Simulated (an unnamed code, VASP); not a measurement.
# C in two plane-wave programs

Wanted: the spread between two codes on one cell, functional and k mesh.

Program: the unnamed code. Level of theory: plane waves, with VASP 6.6.1 beside it; dielectric response at LDA. Results are calculated unless marked as measured.

## 1. The starting structure

Symmetry: Fd-3m, No. 227, cubic system. Conventional cell: a = 3.567 Å, b = 3.567 Å, c = 3.567 Å, α = 90.00°, β = 90.00°, γ = 90.00°. C has 4 C at 1.54 Å nearest.

## 2. VASP: dielectric response, LDA

The response to a field tests empty states and converges slowly with the mesh.

Lines of VASP's logs that name or quote its potential files are left out.

INCAR

```
SYSTEM = C
PREC = Accurate
ENCUT = 520
EDIFF = 1E-08
NELM = 120
ISMEAR = 0
SIGMA = 0.02
LREAL = .FALSE.
ALGO = Normal
GGA = CA
NBANDS = 10
LASPH = .TRUE.
LWAVE = .FALSE.
LCHARG = .FALSE.
KPAR = 16
LEPSILON = .TRUE.
```

POSCAR

```
C
1.0
    0.0000000000      1.7835000000      1.7835000000
    1.7835000000      0.0000000000      1.7835000000
    1.7835000000      1.7835000000      0.0000000000
C
2
Direct
    0.0000000000      0.0000000000      0.0000000000
    0.2500000000      0.2500000000      0.2500000000
```

KPOINTS

```
Automatic mesh
0
Gamma
11 11 11
0 0 0
```

Potentials, in the order of the species: C (LDA family, release 64).

On the command line:

```console
$ mpirun -np 16 vasp_std
```

Numbers of over 12 decimals in the logs are rounded to 6 here.

Log:

```text
[banner, memory and clock lines left out]
running   16 mpi-ranks, on    1 nodes
 distrk:  each k-point on    1 cores,   16 groups
 distr:  one band on    1 cores,    1 groups

 POSCAR found type information on POSCAR C
 POSCAR found :  1 types and       2 ions
|                                                                             |
|           W    W    AA    RRRRR   N    N  II  N    N   GGGG   !!!           |
|           W    W   A  A   R    R  NN   N  II  NN   N  G    G  !!!           |
|           W    W  A    A  R    R  N N  N  II  N N  N  G       !!!           |
|           W WW W  AAAAAA  RRRRR   N  N N  II  N  N N  G  GGG   !            |
|           WW  WW  A    A  R   R   N   NN  II  N   NN  G    G                |
|           W    W  A    A  R    R  N    N  II  N    N   GGGG   !!!           |
|                                                                             |
|     For optimal performance we recommend to set                             |
|       NCORE = 2 up to number-of-cores-per-socket                            |
|     NCORE specifies how many cores store one orbital (NPAR=cpu/NCORE).      |
|     This setting can greatly improve the performance of VASP for DFT.       |
|     The default, NCORE=1 might be grossly inefficient on modern             |
|     multi-core architectures or massively parallel machines. Do your        |
|     Unfortunately you need to use the default for GW and RPA                |
|     calculations (for HF NCORE is supported but not extensively tested      |
|     yet).                                                                   |
|                                                                             |

 LDA part: xc-table for (Slater(with rela. corr.)+CA(PZ))
 , standard interpolation
 POSCAR, INCAR and KPOINTS ok, starting setup
 FFT: planning ... GRIDC
 FFT: planning ... GRID_SOFT
 FFT: planning ... GRID
 WAVECAR not read
 entering main loop
       N       E                     dE             d eps       ncg     rms          rms(c)
DAV:   1    -0.162174743960E+01   -0.16217E+01   -0.49511E+03  1136   0.794E+02
DAV:   2    -0.206520502766E+02   -0.19030E+02   -0.18483E+02  1552   0.125E+02
DAV:   3    -0.210355506181E+02   -0.38350E+00   -0.38274E+00  1310   0.144E+01
DAV:   4    -0.210365787538E+02   -0.10281E-02   -0.10281E-02  1230   0.811E-01
DAV:   5    -0.210365799776E+02   -0.12238E-05   -0.12238E-05  1266   0.285E-02    0.569E+00
DAV:   6    -0.204427572313E+02    0.59382E+00   -0.33966E-01  1162   0.428E+00    0.330E+00
DAV:   7    -0.202353020058E+02    0.20746E+00   -0.40045E-01  1210   0.466E+00    0.715E-01
DAV:   8    -0.202350618178E+02    0.24019E-03   -0.84596E-03  1200   0.821E-01    0.257E-02
DAV:   9    -0.202350510865E+02    0.10731E-04   -0.31566E-05  1232   0.473E-02    0.192E-02
DAV:  10    -0.202350525860E+02   -0.14995E-05   -0.17356E-06  1240   0.117E-02    0.441E-03
DAV:  11    -0.202350525259E+02    0.60116E-07   -0.59498E-08  1304   0.200E-03    0.734E-04
DAV:  12    -0.202350525184E+02    0.75313E-08   -0.13653E-09   668   0.367E-04
   1 F= -.20235053E+02 E0= -.20235053E+02  d E =-.789299E-48
 Linear response reoptimize wavefunctions to high precision
DAV:   1    -0.202350525169E+02    0.15000E-08   -0.85925E-11   732   0.981E-05
DAV:   2    -0.202350525168E+02    0.10914E-10   -0.34269E-12   598   0.200E-05
 Linear response G [H, r] |phi>, progress :
  Direction:   1
       N       E                     dE             d eps       ncg     rms
RMM:   1    -0.322805100507E+02   -0.32281E+02    0.12265E+00  2613   0.437E+01
RMM:   2    -0.323862314040E+02   -0.10572E+00   -0.10734E+00  1777   0.887E+00
RMM:   3    -0.323966045467E+02   -0.10373E-01   -0.38455E-03  1866   0.535E-01
RMM:   4    -0.323966740428E+02   -0.69496E-04   -0.33957E-05  1957   0.432E-02
RMM:   5    -0.323966744497E+02   -0.40695E-06   -0.33061E-07  1935   0.404E-03
RMM:   6    -0.323966744561E+02   -0.63255E-08    0.24220E-08  1796   0.414E-04
 Linear response G [H, r] |phi>, progress :
  Direction:   2
       N       E                     dE             d eps       ncg     rms
RMM:   1    -0.356943463224E+02   -0.35694E+02   -0.53908E+01  2611   0.418E+01
RMM:   2    -0.329115380584E+02    0.27828E+01   -0.72161E-01  1778   0.753E+00
RMM:   3    -0.329153491396E+02   -0.38111E-02   -0.30940E-03  1864   0.442E-01
RMM:   4    -0.329153551902E+02   -0.60506E-05   -0.25678E-05  1987   0.373E-02
RMM:   5    -0.329153551994E+02   -0.92226E-08   -0.26396E-07  1938   0.327E-03
RMM:   6    -0.329153551995E+02   -0.35222E-10   -0.17783E-08  1821   0.336E-04
 Linear response G [H, r] |phi>, progress :
  Direction:   3
       N       E                     dE             d eps       ncg     rms
RMM:   1    -0.281920809655E+02   -0.28192E+02   -0.58203E+00  2473   0.409E+01
RMM:   2    -0.224140373341E+02    0.57780E+01   -0.91455E-01  1748   0.796E+00
RMM:   3    -0.224250928409E+02   -0.11056E-01   -0.68149E-03  1862   0.501E-01
RMM:   4    -0.224251202594E+02   -0.27419E-04   -0.90494E-04  1918   0.433E-02
RMM:   5    -0.224250469115E+02    0.73348E-04   -0.10176E-04  1876   0.437E-03
RMM:   6    -0.224250381198E+02    0.87917E-05   -0.11268E-05  1708   0.487E-04
RMM:   7    -0.224250369718E+02    0.11481E-05    0.54456E-06  1327   0.709E-05
RMM:   8    -0.224250387090E+02   -0.17373E-05   -0.97492E-07  1212   0.288E-05
RMM:   9    -0.224250387170E+02   -0.79286E-08   -0.20620E-08  1051   0.256E-05
 Linear response to external field (no local field effect), progress :
  Direction:   1
       N       E                     dE             d eps       ncg     rms          rms(c)
RMM:   1    -0.183854755039E+00   -0.18385E+00   -0.67629E-01  2450   0.229E+00
RMM:   2    -0.188425224330E+00   -0.45705E-02   -0.11553E-03  1787   0.282E-01
RMM:   3    -0.188430056412E+00   -0.48321E-05   -0.36072E-06  1805   0.120E-02
RMM:   4    -0.188430078423E+00   -0.22012E-07   -0.15630E-08  1766   0.828E-04
RMM:   5    -0.188430078512E+00   -0.88988E-10   -0.11534E-10  1334   0.527E-05
 change of polarisation eV/A/(eV/A) component  1 :     0.377     0.169     0.048
 dielectric tensor                  component  1 :     7.010     2.689     0.773
 Linear response to external field (no local field effect), progress :
  Direction:   2
       N       E                     dE             d eps       ncg     rms          rms(c)
RMM:   1    -0.181329654482E+00   -0.18133E+00   -0.65290E-01  2445   0.231E+00
RMM:   2    -0.185815173734E+00   -0.44855E-02   -0.11305E-03  1787   0.284E-01
RMM:   3    -0.185819834856E+00   -0.46611E-05   -0.37195E-06  1815   0.120E-02
RMM:   4    -0.185819858836E+00   -0.23980E-07   -0.16462E-08  1794   0.882E-04
RMM:   5    -0.185819858931E+00   -0.95050E-10   -0.12751E-10  1349   0.538E-05
 change of polarisation eV/A/(eV/A) component  2 :     0.169     0.372    -0.063
 dielectric tensor                  component  2 :     2.689     6.927    -1.000
 Linear response to external field (no local field effect), progress :
  Direction:   3
       N       E                     dE             d eps       ncg     rms          rms(c)
RMM:   1    -0.924475119754E-01   -0.92448E-01   -0.33165E-01  2411   0.171E+00
RMM:   2    -0.949676087337E-01   -0.25201E-02   -0.56436E-04  1764   0.197E-01
RMM:   3    -0.949699000815E-01   -0.22913E-05   -0.17088E-06  1786   0.877E-03
RMM:   4    -0.949699095284E-01   -0.94469E-08   -0.64074E-09  1751   0.627E-04
 change of polarisation eV/A/(eV/A) component  3 :     0.048    -0.063     0.190
 dielectric tensor                  component  3 :     0.773    -1.000     4.029
 Linear response to external field, progress :
  Direction:   1
       N       E                     dE             d eps       ncg     rms          rms(c)
RMM:   1    -0.152563705156E+00   -0.15256E+00   -0.55381E-01  5500   0.210E+00
RMM:   2    -0.156402682716E+00   -0.38390E-02   -0.94844E-04  3983   0.254E-01    0.711E-01
RMM:   3    -0.154070720356E+00    0.23320E-02   -0.76132E-04  3965   0.212E-01    0.414E-01
RMM:   4    -0.159291689848E+00   -0.52210E-02   -0.11334E-03  3978   0.261E-01    0.321E-02
RMM:   5    -0.159687839675E+00   -0.39615E-03   -0.11770E-05  4078   0.268E-02    0.292E-03
RMM:   6    -0.159703079421E+00   -0.15240E-04   -0.39371E-08  4193   0.175E-03    0.156E-03
RMM:   7    -0.159706624268E+00   -0.35448E-05   -0.64397E-09  4191   0.757E-04    0.105E-04
RMM:   8    -0.159707244351E+00   -0.62008E-06   -0.64223E-11  3415   0.637E-05    0.270E-05
RMM:   9    -0.159707120622E+00    0.12373E-06    0.00000E+00  1731   0.199E-05    0.223E-06
 change of polarisation eV/A/(eV/A) component  1 :     0.302     0.101     0.031
 dielectric tensor                  component  1 :     5.809     1.608     0.492
 Linear response to external field, progress :
  Direction:   2
       N       E                     dE             d eps       ncg     rms          rms(c)
RMM:   1    -0.152532632820E+00   -0.15253E+00   -0.55350E-01  5511   0.210E+00
RMM:   2    -0.156402651502E+00   -0.38700E-02   -0.95158E-04  3981   0.255E-01    0.711E-01
RMM:   3    -0.154072002475E+00    0.23306E-02   -0.76067E-04  3969   0.212E-01    0.414E-01
RMM:   4    -0.159291990541E+00   -0.52200E-02   -0.11329E-03  3979   0.261E-01    0.321E-02
RMM:   5    -0.159687595687E+00   -0.39561E-03   -0.11754E-05  4077   0.268E-02    0.292E-03
RMM:   6    -0.159703100879E+00   -0.15505E-04   -0.39021E-08  4187   0.175E-03    0.156E-03
RMM:   7    -0.159706623060E+00   -0.35222E-05   -0.64251E-09  4192   0.756E-04    0.105E-04
RMM:   8    -0.159707247899E+00   -0.62484E-06   -0.69829E-11  3406   0.633E-05    0.270E-05
RMM:   9    -0.159707121716E+00    0.12618E-06    0.00000E+00  1763   0.199E-05    0.222E-06
 change of polarisation eV/A/(eV/A) component  2 :     0.083     0.302    -0.006
 dielectric tensor                  component  2 :     1.316     5.809    -0.100
 Linear response to external field, progress :
  Direction:   3
       N       E                     dE             d eps       ncg     rms          rms(c)
RMM:   1    -0.152535584070E+00   -0.15254E+00   -0.55353E-01  5511   0.210E+00
RMM:   2    -0.156402678368E+00   -0.38671E-02   -0.95017E-04  3981   0.254E-01    0.711E-01
RMM:   3    -0.154072058621E+00    0.23306E-02   -0.76019E-04  3965   0.212E-01    0.414E-01
RMM:   4    -0.159292028195E+00   -0.52200E-02   -0.11321E-03  3982   0.261E-01    0.321E-02
RMM:   5    -0.159687636393E+00   -0.39561E-03   -0.11759E-05  4077   0.268E-02    0.292E-03
RMM:   6    -0.159703099578E+00   -0.15463E-04   -0.38755E-08  4192   0.175E-03    0.156E-03
RMM:   7    -0.159706621042E+00   -0.35215E-05   -0.64021E-09  4187   0.755E-04    0.105E-04
RMM:   8    -0.159707252592E+00   -0.63155E-06   -0.67780E-11  3400   0.629E-05    0.270E-05
RMM:   9    -0.159707123725E+00    0.12887E-06    0.00000E+00  1758   0.200E-05    0.221E-06
 change of polarisation eV/A/(eV/A) component  3 :     0.012     0.064     0.302
 dielectric tensor                  component  3 :     0.196     1.020     5.809
 Born effective charges drift removed
```

Hardware: 16 MPI ranks of AMD EPYC 9R45 (Zen 5), shared host.

From OUTCAR (step 2):

```text
ion  position               nearest neighbor table
   1  0.000  0.000  0.000-   2 1.54   2 1.54   2 1.54   2 1.54
   2  0.250  0.250  0.250-   1 1.54   1 1.54   1 1.54   1 1.54

  LATTYP: Found a face centered cubic cell.
 ALAT       =     3.5670000000

 Subroutine GETGRP returns: Found 48 space group operations
 (whereof 24 operations were pure point group operations)

The static configuration has the point symmetry T_d .
 The point group associated with its full space group is O_h .

 Found     56 irreducible k-points:

   k-points           NKPTS =     56   k-points in BZ     NKDIM =     56   number of bands    NBANDS=     10

   dimension x,y,z NGX =    20 NGY =   20 NGZ =   20
   dimension x,y,z NGXF=    40 NGYF=   40 NGZF=   40

   ENCUT  =  520.0 eV  38.22 Ry    6.18 a.u.   4.69  4.69  4.69*2*pi/ulx,y,z

   NELECT =       8.0000    total number of electrons

 k-points in reciprocal lattice and weights: Automatic mesh
   0.00000000  0.00000000  0.00000000       0.001
   0.09090909  0.00000000  0.00000000       0.006
   0.18181818  0.00000000  0.00000000       0.006
   0.27272727  0.00000000  0.00000000       0.006
   0.36363636  0.00000000  0.00000000       0.006
   0.45454545  0.00000000  0.00000000       0.006
   0.09090909  0.09090909  0.00000000       0.005
   0.18181818  0.09090909  0.00000000       0.018
   0.27272727  0.09090909  0.00000000       0.018
[...]
-0.36363636  0.45454545  0.18181818       0.018
  -0.27272727  0.45454545  0.18181818       0.018

 average (electrostatic) potential at core
       1 -49.5082       2 -49.5082

  Total       -0.8301274     -0.8301274     -0.8301274      0.0000000     -0.0000000      0.0000000
  in kB     -117.2211536   -117.2211536   -117.2211536      0.0000000     -0.0000000      0.0000000
  external PRESSURE =    -117.2211536 kB  Pullay stress =       0.0000000 kB

  energy-cutoff  :      520.00
  volume of cell :       11.35
      direct lattice vectors                 reciprocal lattice vectors
     0.000000000  1.783500000  1.783500000    -0.280347631  0.280347631  0.280347631
     1.783500000  0.000000000  1.783500000     0.280347631 -0.280347631  0.280347631
     1.783500000  1.783500000  0.000000000     0.280347631  0.280347631 -0.280347631

 POSITION                                       TOTAL-FORCE (eV/Angst)
 -----------------------------------------------------------------------------------
      0.00000      0.00000      0.00000         0.000000      0.000000      0.000000
      0.89175      0.89175      0.89175        -0.000000     -0.000000     -0.000000
 -----------------------------------------------------------------------------------
    total drift:                                0.000000      0.000000      0.000000

 MACROSCOPIC STATIC DIELECTRIC TENSOR (including local field effects in DFT)
 ------------------------------------------------------
           5.808833     0.000000     0.000000
          -0.000000     5.808833     0.000000
          -0.000000    -0.000000     5.808833
 ------------------------------------------------------

 PIEZOELECTRIC TENSOR (including local field effects)  for field in x, y, z        (C/m^2)
          XX          YY          ZZ          XY          YZ          ZX
  --------------------------------------------------------------------------------
  x     0.00000    -0.00000    -0.00000     0.00000    -0.00000     0.00000
  y     0.00000     0.00000     0.00000     0.00000     0.00000    -0.00000
  z     0.00000     0.00000     0.00000    -0.00000     0.00000     0.00000

 BORN EFFECTIVE CHARGES (including local field effects) (in |e|, cummulative output)
 ---------------------------------------------------------------------------------
 ion    1
    1     0.00000     0.00000     0.00000
    2     0.00000     0.00000     0.00000
    3     0.00000     0.00000     0.00000
 ion    2
    1    -0.00000     0.00000     0.00000
    2     0.00000    -0.00000     0.00000
    3     0.00000     0.00000    -0.00000
```

[end of part 1 of 2]

[Lines on the potential files, build, host, timing and source positions are cut from VASP's logs without a mark.]

[Logs are printed without paths, hosts, clocks, repeated set-up lines and the standing remarks that a program may print on its own settings, such as how far it seeks lower states.]

[Hosts, paths, dates, database ids (printed as entryN), source tags and the programs' standing remarks are cut or masked in the printed files.]
